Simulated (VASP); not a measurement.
A convergence study with VASP on InN (space group no. 186 when undisturbed): a few settings are varied, all else stays as given below, so the limit is that of these other settings. One atom is moved off its site, so that forces are finite.

```yaml
crystal:
  lattice:
    - [1.76115, -3.05040, 0.00000]
    - [1.76115, 3.05040, 0.00000]
    - [0.00000, 0.00000, 5.67150]
  atoms:
    - { symbol: In, position: [0.66667, 0.33333, 0.50882] }
    - { symbol: In, position: [0.33333, 0.66667, 0.00000] }
    - { symbol: N, position: [0.66667, 0.33333, 0.87900] }
    - { symbol: N, position: [0.33333, 0.66667, 0.37900] }
```

Method: PBE GGA, VASP's PBE PAW potentials (set 64) (plane waves; VASP). The last row used: 400 eV cut-off, 8×8×5 Γ-centred mesh, Fermi-Dirac smearing of 0.020 eV, potentials In_d N.

| setting | E extrapolated to zero smearing, midway between free energy and energy without entropy (eV/atom) | pressure (GPa) | largest force (eV/Å) | irreducible k-points |
|---|---|---|---|---|
| SIGMA = 1.0 | -5.2031 | 10.60 | 0.783 | 40 |
| SIGMA = 0.5 | -5.3121 | 6.14 | 0.885 | 40 |
| SIGMA = 0.2 | -5.3287 | 5.39 | 0.922 | 40 |
| SIGMA = 0.1 | -5.3290 | 5.37 | 0.924 | 40 |
| SIGMA = 0.02 | -5.3289 | 5.37 | 0.924 | 40 |

Left out are rungs that failed or repeat a setting and relaxations that didn't move; long series are thinned to 24 rows.

The structure is a typed InN crystal (space group no. 186). The cell was not relaxed at this level, it is distorted from the ideal structure.
